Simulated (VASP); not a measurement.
Output of a VASP run:

OUTCAR:
```
 ion  position               nearest neighbor table
   1  0.000  0.000  0.000-   2 2.78   2 2.78   2 2.81   2 2.81
   2  0.245  0.255  0.255-   1 2.78   1 2.78   1 2.81   1 2.81
  LATTYP: Found a face centered orthorhombic cell.
 ALAT       =     6.3145140000
 B/A-ratio  =     1.0153741048
 C/A-ratio  =     1.0497802365
 Subroutine PRICEL returns:
 Original cell was already a primitive cell.
 Subroutine GETGRP returns: Found  4 space group operations
The static configuration has the point symmetry C_2 .
 The point group associated with its full space group is C_2h.
The dynamic configuration has the point symmetry C_2 .
 Subroutine INISYM returns: Found  4 space group operations
 Subroutine IBZKPT returns following result:
 Found    282 irreducible k-points:

 Following reciprocal coordinates:
            Coordinates               Weight
  0.000000  0.000000  0.000000      1.000000
  0.100000 -0.000000  0.000000      4.000000
  0.000000  0.000000  0.100000      4.000000
  0.200000 -0.000000  0.000000      4.000000
  0.000000  0.000000  0.200000      4.000000
  0.300000  0.000000 -0.000000      4.000000
 -0.000000  0.000000  0.300000      4.000000
  0.400000 -0.000000  0.000000      4.000000
  0.000000  0.000000  0.400000      4.000000
  0.500000  0.000000  0.000000      2.000000
  0.000000  0.000000  0.500000      2.000000
  0.100000  0.100000  0.000000      2.000000
  0.200000  0.100000 -0.000000      4.000000
 -0.100000 -0.100000  0.100000      4.000000
  0.300000  0.100000 -0.000000      4.000000
 -0.100000 -0.100000  0.200000      4.000000
  0.400000  0.100000 -0.000000      4.000000
 -0.100000 -0.100000  0.300000      4.000000
  0.500000  0.100000  0.000000      4.000000
 -0.100000 -0.100000  0.400000      4.000000
 -0.400000  0.100000  0.000000      4.000000
 -0.100000 -0.100000  0.500000      4.000000
 -0.300000  0.100000  0.000000      4.000000
 -0.100000 -0.100000 -0.400000      4.000000
 -0.200000  0.100000  0.000000      4.000000
 -0.100000 -0.100000 -0.300000      4.000000
 -0.100000  0.100000  0.000000      4.000000
  0.200000  0.200000  0.000000      2.000000
  0.300000  0.200000 -0.000000      4.000000
 -0.200000 -0.200000  0.100000      4.000000
  0.400000  0.200000 -0.000000      4.000000
 -0.200000 -0.200000  0.200000      4.000000
  0.500000  0.200000 -0.000000      4.000000
 -0.200000 -0.200000  0.300000      4.000000
 -0.400000  0.200000  0.000000      4.000000
 -0.200000 -0.200000  0.400000      4.000000
 -0.300000  0.200000  0.000000      4.000000
 -0.200000 -0.200000  0.500000      4.000000
 -0.200000  0.200000  0.000000      4.000000
  0.300000  0.300000  0.000000      2.000000
   k-points           NKPTS =    282   k-points in BZ     NKDIM =    282   number of bands    NBANDS=     18
   number of dos      NEDOS =    301   number of ions     NIONS =      2
   total plane-waves  NPLWV =  27000
   dimension x,y,z NGX =    30 NGY =   30 NGZ =   30
   dimension x,y,z NGXF=    60 NGYF=   60 NGZF=   60
   ions per type =               2
   PREC   = accura    normal or accurate (medium, high low for compatibility)
   ISTART =      0    job   : 0-new  1-cont  2-samecut
   ICHARG =      2    charge: 1-file 2-atom 10-const
   ISPIN  =      1    spin polarized calculation?
   LNONCOLLINEAR =      F non collinear calculations
   LSORBIT =      F    spin-orbit coupling
   INIWAV =      1    electr: 0-lowe 1-rand  2-diag
   ENCUT  =  400.0 eV  29.40 Ry    5.42 a.u.   7.46  7.52  7.34*2*pi/ulx,y,z
   NELM   =    100;   NELMIN=  2; NELMDL= -5     # of ELM steps
   EDIFF  = 0.1E-05   stopping-criterion for ELM
   LREAL  =      F    real-space projection
   NLSPLINE    = F    spline interpolate recip. space projectors
   LMAXMIX     =    4 max onsite mixed and CHGCAR
   VOSKOWN=      0    Vosko Wilk Nusair interpolation
   EDIFFG = 0.1E-04   stopping-criterion for IOM
...
```

**OSZICAR**
```
       N       E                     dE             d eps       ncg     rms          rms(c)
DAV:   1     0.192877349681E+03    0.19288E+03   -0.13284E+04 10160   0.194E+03
DAV:   2     0.105335306807E+02   -0.18234E+03   -0.18004E+03 10172   0.403E+02
DAV:   3    -0.710578392798E+01   -0.17639E+02   -0.17524E+02 11398   0.138E+02
DAV:   4    -0.764501559310E+01   -0.53923E+00   -0.53874E+00 11364   0.267E+01
DAV:   5    -0.766577121168E+01   -0.20756E-01   -0.20755E-01 13774   0.475E+00    0.334E+00
DAV:   6    -0.762006455869E+01    0.45707E-01   -0.30354E-02 12160   0.241E+00    0.196E+00
DAV:   7    -0.759787516957E+01    0.22189E-01   -0.54012E-02 10714   0.260E+00    0.171E-01
DAV:   8    -0.759966481816E+01   -0.17896E-02   -0.55935E-03 10868   0.952E-01    0.608E-02
DAV:   9    -0.760006443835E+01   -0.39962E-03   -0.58904E-04 12284   0.165E-01    0.179E-02
DAV:  10    -0.760007282092E+01   -0.83826E-05   -0.33703E-05 12280   0.583E-02    0.588E-03
DAV:  11    -0.760007660782E+01   -0.37869E-05   -0.80344E-06  8250   0.200E-02    0.206E-03
DAV:  12    -0.760007677795E+01   -0.17014E-06   -0.27127E-07  6614   0.751E-03
   1 F= -.76000768E+01 E0= -.75998557E+01  d E =-.442196E-03
```

File OUTCAR:
```
------------------------ aborting loop because EDIFF is reached ----------------------------------------
  FORCE on cell =-STRESS in cart. coord.  units (eV):
  Direction    XX          YY          ZZ          XY          YZ          ZX
  --------------------------------------------------------------------------------------
  Total        1.8262571      1.9939421      1.3841241      0.0000000     -0.3418414      0.0000000
  in kB       43.6102140     47.6144585     33.0522725      0.0000000     -8.1630231      0.0000000
  external PRESSURE =      41.4256483 kB  Pullay stress =       0.0000000 kB
  volume of cell :       67.09
      direct lattice vectors                 reciprocal lattice vectors
     0.000000000  3.157257000  3.314426000    -0.155967455  0.158365315  0.150855684
     3.205797000  0.000000000  3.314426000     0.155967455 -0.158365315  0.150855684
     3.205797000  3.157257000  0.000000000     0.155967455  0.158365315 -0.150855684
 POSITION                                       TOTAL-FORCE (eV/Angst)
 -----------------------------------------------------------------------------------
      0.00000      0.00000      0.00000         0.260700     -0.000000     -0.000000
      1.63463      1.57863      1.65721        -0.260700      0.000000      0.000000
 -----------------------------------------------------------------------------------
    total drift:                               -0.000140      0.000000     -0.000000
  FREE ENERGIE OF THE ION-ELECTRON SYSTEM (eV)
  ---------------------------------------------------
  free  energy   TOTEN  =        -7.6000767780 eV

  energy  without entropy=       -7.5996345824  energy(sigma->0) =       -7.59985568
```
(Selected blocks of OUTCAR.)

**POSCAR**
```
Sn
1
    0.0000000000     3.1572570000     3.3144260000
    3.2057970000     0.0000000000     3.3144260000
    3.2057970000     3.1572570000     0.0000000000
Sn
2
Direct
  0.0000000000   0.0000000000   0.0000000000
  0.2450510000   0.2549490000   0.2549490000
```

Problem. Reconstruct the remaining input files.

Solution. Several could match; the one computed here: the input of the run itself, PBE GGA, plane waves, VASP's PBE PAW potentials (set 64).

### KPOINTS
```
K-points
0
gamma
10 10 10
```

**INCAR**
```
SYSTEM  =  Sn
ENCUT  =  400   ! plane-wave cut-off (eV)
LMAXMIX  =  4   ! l cut-off of mixed one-centre charges
ISIF  =  2
SIGMA  =  0.05   ! width (eV)
LWAVE  =  .FALSE.
LCHARG  =  .FALSE.
ISMEAR  =  0   ! Gaussian
NELM  =  100   ! most electronic steps
LREAL  =  .FALSE.
GGA  =  PE   ! PBE
PREC  =  Accurate
LASPH  =  .TRUE.   ! aspherical one-centre terms
ALGO  =  Normal   ! blocked Davidson
EDIFF  =  1E-6   ! SCF stop (eV)
```

POTCAR, in this order: Sn_d (PBE.64 set). Program: vasp_std.

The compound is Sn in the diamond structure, grey tin, stable below 13 °C. The cell is strained from cubic to orthorhombic and was not relaxed at this level, and the atoms are displaced from their ideal sites, so the forces and stress are not those of equilibrium grey tin. The run is one of a series of settings (KPOINTS 10×10×10 Γ-centred mesh against the base run), some of them coarse on purpose.
